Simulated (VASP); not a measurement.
# AgH3NCl (P2_1/m) in VASP: single point with r2SCAN

Aim: the single point of AgH3NCl with r2SCAN.

Program: VASP 6.6.1. These are calculated values, not measurements. Logs are shortened: lines on timing, memory, paths and dates and some standing lists are left out, and cuts for length are marked.

**1. The cell of the first run**

It takes space group P2_1/m (No. 11, monoclinic). The conventional cell has a = 4.035 Å, b = 5.735 Å, c = 6.663 Å, α = 90.00°, β = 95.84°, γ = 90.00°. Ag (site symmetry m) has 1 N at 2.16 Å and 1 Cl at 2.41 Å and 3 H at 2.70 to 2.72 Å within 2.9 Å. Cl (site symmetry m) has 4 Ag at 2.41 to 3.45 Å and 10 H at 2.43 to 3.50 Å and 6 N at 3.42 to 3.64 Å within 3.7 Å. N (site symmetry m) has 3 H at 1.02 Å within 1.4 Å. H (site symmetry m) has 1 N at 1.02 Å within 1.4 Å. Within 1.4 Å of H (site symmetry 1) lie 1 N at 1.02 Å.

**2. Single point, r2SCAN**

The input, POSCAR:

```
AgH3NCl
1.0
    4.0345905146      0.0000000000      0.0545893974
    0.0000000000      5.7352513943      0.0000000000
   -0.7673806288      0.0000000000      6.6183276422
Ag Cl N H
2 2 2 6
Direct
    0.6623586786      0.2500000000      0.0217725928
    0.3376413214      0.7500000000      0.9782274072
    0.0099305814      0.2500000000      0.7486312135
    0.9900694186      0.7500000000      0.2513687865
    0.4530023199      0.2500000000      0.3080814003
    0.5469976801      0.7500000000      0.6919185997
    0.6327323173      0.2500000000      0.4271271501
    0.3672676827      0.7500000000      0.5728728499
    0.3076165153      0.3933000701      0.3212749995
    0.6923834847      0.8933000701      0.6787250005
    0.6923834847      0.6066999299      0.6787250005
    0.3076165153      0.1066999299      0.3212749995
```

The input, INCAR.step1:

```
PREC = Accurate
ENCUT = 660
ISMEAR = -1
SIGMA = 0.0243
LREAL = F
LASPH = T
NELM = 120
NBANDS = 38
GGA = PE
ALGO = Normal
EDIFF = 1E-5
LWAVE = T
LCHARG = F
GGA_COMPAT = F
```

The input, INCAR.step2:

```
PREC = Accurate
ENCUT = 660
EDIFF = 1E-6
ISMEAR = -1
SIGMA = 0.0243
LREAL = F
LASPH = T
NELM = 120
ALGO = Normal
ISIF = 2
LWAVE = F
LCHARG = F
METAGGA = R2SCAN
LMIXTAU = T
NBANDS = 38
ISTART = 1
GGA_COMPAT = F
```

The input, KPOINTS:

```
regular mesh
0
Gamma
  5 3 3
```

Potentials or basis: VASP PAW PBE potentials, release 64 (Ag, Cl, N, H).

Run with:

```console
$ cat potpaw_PBE.64/Ag/POTCAR potpaw_PBE.64/Cl/POTCAR potpaw_PBE.64/N/POTCAR potpaw_PBE.64/H/POTCAR > POTCAR
$ cp INCAR.step1 INCAR
$ mpirun -np 1 vasp_std > vasp.out
$ cp INCAR.step2 INCAR
$ mpirun -np 1 vasp_std > vasp.out
```

OUTCAR:

```text
PREC = Accurate
   ENCUT = 660
   EDIFF = 1E-6
   ISMEAR = -1
   LREAL = F
   LASPH = T
   NELM = 120
   ISIF = 2
   METAGGA = R2SCAN
   ISTART = 1

 ion  position               nearest neighbor table
   1  0.662  0.250  0.022-   5 2.16   3 2.41   3 3.04   2 3.15   2 3.15
   2  0.338  0.750  0.978-   6 2.16   4 2.41   4 3.04   1 3.15   1 3.15
   3  0.010  0.250  0.749-   1 2.41   1 3.04
   4  0.990  0.750  0.251-   2 2.41   2 3.04
   5  0.453  0.250  0.308-   9 1.02  12 1.02   7 1.02   1 2.16
   6  0.547  0.750  0.692-  10 1.02  11 1.02   8 1.02   2 2.16
   7  0.633  0.250  0.427-   5 1.02
   8  0.367  0.750  0.573-   6 1.02
   9  0.308  0.393  0.321-   5 1.02
  10  0.692  0.893  0.679-   6 1.02
  11  0.692  0.607  0.679-   6 1.02
  12  0.308  0.107  0.321-   5 1.02

  LATTYP: Found a simple monoclinic cell.
 ALAT       =     4.0349598044
 B/A-ratio  =     1.4213899698
 C/A-ratio  =     1.6512350785
 COS(beta)  =    -0.1017265796

  Lattice vectors:

 A1 = (   4.0345905146,   0.0000000000,   0.0545893974)
 A2 = (   0.0000000000,   5.7352513943,   0.0000000000)
 A3 = (  -0.7673806288,   0.0000000000,   6.6183276422)

Analysis of symmetry for initial positions (statically):
=====================================================================
 Subroutine PRICEL returns:
 Original cell was already a primitive cell.

 Routine SETGRP: Setting up the symmetry group for a
 simple monoclinic supercell.

 Subroutine GETGRP returns: Found  4 space group operations
 (whereof  2 operations were pure point group operations)
 out of a pool of  4 trial point group operations.

The static configuration has the point symmetry S_2 .
 The point group associated with its full space group is C_2h.

Analysis of symmetry for dynamics (positions and initial velocities):
=====================================================================
 Subroutine PRICEL returns:
 Original cell was already a primitive cell.

 Routine SETGRP: Setting up the symmetry group for a
 simple monoclinic supercell.

 Subroutine GETGRP returns: Found  4 space group operations
 (whereof  2 operations were pure point group operations)
 out of a pool of  4 trial point group operations.

The dynamic configuration has the point symmetry S_2 .
 The point group associated with its full space group is C_2h.

 Subroutine INISYM returns: Found  4 space group operations
 (whereof  2 operations are pure point group operations),
 and found     1 'primitive' translations

----------------------------------------------------------------------------------------

                                     Primitive cell

  volume of cell :     153.3843

  direct lattice vectors                    reciprocal lattice vectors
     4.034590515  0.000000000  0.054589397     0.247468396  0.000000000  0.028693420
     0.000000000  5.735251394  0.000000000     0.000000000  0.174360273  0.000000000
    -0.767380629  0.000000000  6.618327642    -0.002041173  0.000000000  0.150858902

  length of vectors
     4.034959804  5.735251394  6.662667169     0.249126312  0.174360273  0.150872711

  position of ions in fractional coordinates (direct lattice)
     0.662358679  0.250000000  0.021772593
     0.337641321  0.750000000  0.978227407
     0.009930581  0.250000000  0.748631213
     0.990069419  0.750000000  0.251368787
     0.453002320  0.250000000  0.308081400
     0.546997680  0.750000000  0.691918600
     0.632732317  0.250000000  0.427127150
     0.367267683  0.750000000  0.572872850
     0.307616515  0.393300070  0.321274999
     0.692383485  0.893300070  0.678725001
     0.692383485  0.606699930  0.678725001
     0.307616515  0.106699930  0.321274999

  ion indices of the primitive-cell ions
   primitive index   ion index
                 1           1
                 2           2
                 3           3
                 4           4
                 5           5
                 6           6
                 7           7
                 8           8
                 9           9
                10          10
                11          11
                12          12

----------------------------------------------------------------------------------------

 KPOINTS: regular mesh

Automatic generation of k-mesh.
 Grid dimensions read from file:
 generate k-points for:    5    3    3

 Generating k-lattice:

  Cartesian coordinates                     Fractional coordinates (reciprocal lattice)
     0.049493679  0.000000000  0.005738684     0.200000000  0.000000000  0.000000000
     0.000000000  0.058120091  0.000000000     0.000000000  0.333333333  0.000000000
    -0.000680391  0.000000000  0.050286301     0.000000000  0.000000000  0.333333333

  Length of vectors
     0.049825262  0.058120091  0.050290904

  Shift w.r.t. Gamma in fractional coordinates (k-lattice)
     0.000000000  0.000000000  0.000000000

 Subroutine IBZKPT returns following result:
 ===========================================

 Found     16 irreducible k-points:

 Following reciprocal coordinates:
            Coordinates               Weight
  0.000000  0.000000  0.000000      1.000000
  0.200000  0.000000  0.000000      2.000000
  0.400000  0.000000  0.000000      2.000000
  0.000000  0.333333  0.000000      2.000000
  0.200000  0.333333  0.000000      4.000000
  0.400000  0.333333  0.000000      4.000000
[... 8 lines left out ...]
 -0.400000  0.333333  0.333333      4.000000
 -0.200000  0.333333  0.333333      4.000000
   k-points           NKPTS =     16   k-points in BZ     NKDIM =     16   number of bands    NBANDS=     38
   number of dos      NEDOS =    301   number of ions     NIONS =     12
   total plane-waves  NPLWV =  96768
   dimension x,y,z NGX =    36 NGY =   48 NGZ =   56
   dimension x,y,z NGXF=    72 NGYF=   96 NGZF=  112
   ions per type =               2   2   2   6
   NGX,Y,Z   is equivalent  to a cutoff of  14.83, 13.91, 13.97 a.u.
   NGXF,Y,Z  is equivalent  to a cutoff of  29.66, 27.83, 27.95 a.u.
 SYSTEM =  unknown system
   PREC   = accura    normal or accurate (medium, high low for compatibility)
   ISTART =      1    job   : 0-new  1-cont  2-samecut
   ICHARG =      0    charge: 1-file 2-atom 10-const
   ISPIN  =      1    spin polarized calculation?
   LNONCOLLINEAR =      F non collinear calculations
   LSORBIT =      F    spin-orbit coupling
   LASPH  =      T    aspherical Exc in radial PAW
   ENCUT  =  660.0 eV  48.51 Ry    6.96 a.u.   8.45 12.01 13.96*2*pi/ulx,y,z
   NELM   =    120;   NELMIN=  2; NELMDL=  0     # of ELM steps
   EDIFF  = 0.1E-05   stopping-criterion for ELM
   LREAL  =      F    real-space projection
   EDIFFG = 0.1E-04   stopping-criterion for IOM
   NSW    =      0    number of steps for IOM
   IBRION =     -1    ionic relax: 0-MD 1-quasi-New 2-CG
   NFREE  =      0    steps in history (QN), initial steepest desc. (CG)
   ISIF   =      2    stress and relaxation
   ISYM   =      2    0-nonsym 1-usesym 2-fastsym
   POTIM  = 0.5000    time-step for ionic-motion
   TEBEG  =    0.0;   TEEND  =   0.0 temperature during run
   PSTRESS=    0.0 pullay stress
   NELECT =      52.0000    total number of electrons
   NUPDOWN=      -1.0000    fix difference up-down
   EMIN   =  10.00;   EMAX   =-10.00  energy-range for DOS
   EFERMI =   0.00;   METHOD = LEGACY
   ISMEAR =    -1;   SIGMA  =   0.02  broadening in eV -4-tet -1-fermi 0-gaus
   EFERMI_NEDOS =   21; number of points for ismear=-14 and -15
   IALGO  =     38    algorithm
   IMIX   =      4    mixing-type and parameters
     AMIX     =   0.40;   BMIX     =  1.00
     AMIX_MAG =   1.60;   BMIX_MAG =  1.00
  volume/ion in A,a.u.               =      12.78        86.26
  Fermi-wavevector in a.u.,A,eV,Ry     =   1.141517  2.157154 17.729214  1.303060
  Thomas-Fermi vector in A             =   2.278217
   LORBIT       =      0    0 simple, 1 ext, 2 COOP (PROOUT), +10 PAW based schemes
   METAGGA = R2SCAN    functional components
   LHFCALC =     F    Hartree Fock is set to
   AEXX    =    0.0000 exact exchange contribution
   IVDW    =     0    specifies the selected vdW correction
   LEPSILON=     F    determine dielectric tensor
   LRPA    =     F    only Hartree local field effects (RPA)
 non-spin polarized calculation
  energy-cutoff  :      660.00
  volume of cell :      153.38
 maximum number of plane-waves:      5926
 NGX is ok and might be reduce to    36
   NGX = 17   NGY = 25   NGZ = 27

 number of electron      51.9999998 magnetization

 Free energy of the ion-electron system (eV)
  ---------------------------------------------------
  ext. energy  EPLUGINS =         0.00000000
  ---------------------------------------------------
  free energy    TOTEN  =       -99.67913945 eV

  energy without entropy =      -99.67913945  energy(sigma->0) =      -99.67913945

 E-fermi :   1.5490     XC(G=0):  -9.2884

 val. band max:        0.9400242074   @ k =   0.0000   0.0000   0.3333
 cond. band min:       3.9155330135   @ k =   0.0000   0.0000   0.0000
 fundamental gap:      2.9755088061
 Fermi energy:         1.5490384634

 k-point     1 :       0.0000    0.0000    0.0000
  band No.  band energies     occupation
      1     -16.9613      2.00000
      2     -16.8030      2.00000
      3     -13.7113      2.00000
      4     -13.7085      2.00000
      5      -6.5129      2.00000
      6      -6.2519      2.00000
[... 30 lines left out ...]
     37      11.8569      0.00000
     38      12.4968      0.00000

 k-point     2 :       0.2000    0.0000    0.0000
  band No.  band energies     occupation
      1     -16.9327      2.00000
      2     -16.7868      2.00000
      3     -13.7211      2.00000
      4     -13.6644      2.00000
      5      -6.4595      2.00000
      6      -6.2798      2.00000
[... 566 lines left out ...]
 k-point    16 :      -0.2000    0.3333    0.3333
  band No.  band energies     occupation
      1     -16.8809      2.00000
      2     -16.8183      2.00000
      3     -13.7244      2.00000
      4     -13.7208      2.00000
      5      -6.3952      2.00000
      6      -6.3080      2.00000
[... 30 lines left out ...]
     37      10.6327      0.00000
     38      11.2597      0.00000

------------------------ aborting loop because EDIFF is reached ----------------------------------------

  FORCE on cell =-STRESS in cart. coord.  units (eV):
  Direction    XX          YY          ZZ          XY          YZ          ZX
  --------------------------------------------------------------------------------------
  -------------------------------------------------------------------------------------
  Total        0.0046434      0.1166813     -0.0983177      0.0000000      0.0000000      0.1996385
  in kB        0.0485031      1.2187958     -1.0269786      0.0000000      0.0000000      2.0853258
  external PRESSURE =       0.0801068 kB  Pullay stress =       0.0000000 kB

 VOLUME and BASIS-vectors are now :
 -----------------------------------------------------------------------------
  energy-cutoff  :      660.00
  volume of cell :      153.38
      direct lattice vectors                 reciprocal lattice vectors
     4.034590515  0.000000000  0.054589397     0.247468396  0.000000000  0.028693420
     0.000000000  5.735251394  0.000000000     0.000000000  0.174360273  0.000000000
    -0.767380629  0.000000000  6.618327642    -0.002041173  0.000000000  0.150858902

 POSITION                                       TOTAL-FORCE (eV/Angst)
 -----------------------------------------------------------------------------------
      2.65564      1.43381      0.18026         0.009981     -0.000000      0.000575
      0.61157      4.30144      6.49266        -0.009981      0.000000     -0.000575
     -0.53442      1.43381      4.95523        -0.030256      0.000000      0.009440
      3.80163      4.30144      1.71769         0.030256     -0.000000     -0.009440
      1.59126      1.43381      2.06371         0.026768      0.000000     -0.047042
      1.67595      4.30144      4.60920        -0.026768      0.000000      0.047042
      2.22505      1.43381      2.86141         0.053053      0.000000      0.045637
      1.04216      4.30144      3.81151        -0.053053     -0.000000     -0.045637
      0.99457      2.25567      2.14310        -0.035470      0.059283     -0.009044
      2.27264      5.12330      4.52982         0.035470      0.059283      0.009044
      2.27264      3.47958      4.52982         0.035470     -0.059283      0.009044
      0.99457      0.61195      2.14310        -0.035470     -0.059283     -0.009044
 -----------------------------------------------------------------------------------
    total drift:                                0.000000      0.000000      0.000000

  FREE ENERGIE OF THE ION-ELECTRON SYSTEM (eV)
  ---------------------------------------------------
  free  energy   TOTEN  =       -99.6791394547 eV

  energy  without entropy=      -99.6791394547  energy(sigma->0) =      -99.67913945
```

It took 6.4 min on 1 thread of Intel Xeon 8259CL, shared host; peak memory 0.42 GiB.

What came out:

```yaml
Free_energy: -99.6791 eV
Pressure: 0.0 GPa
Largest_force: 0.070 eV/Å
Band_gap_on_the_k_mesh: 2.98 eV (least direct gap 3.07 eV)
```

Forces in eV/Å, atoms in the order of the input:
```
Ag   0.010  0.000  0.001
Ag  -0.010  0.000 -0.001
Cl  -0.030  0.000  0.009
Cl   0.030  0.000 -0.009
N    0.027  0.000 -0.047
N   -0.027  0.000  0.047
H    0.053  0.000  0.046
H   -0.053  0.000 -0.046
H   -0.035  0.059 -0.009
H    0.035  0.059  0.009
H    0.035 -0.059  0.009
H   -0.035 -0.059 -0.009
```

Caveat: the PAW data sets were made with another functional, which shifts forces and pressure a little.
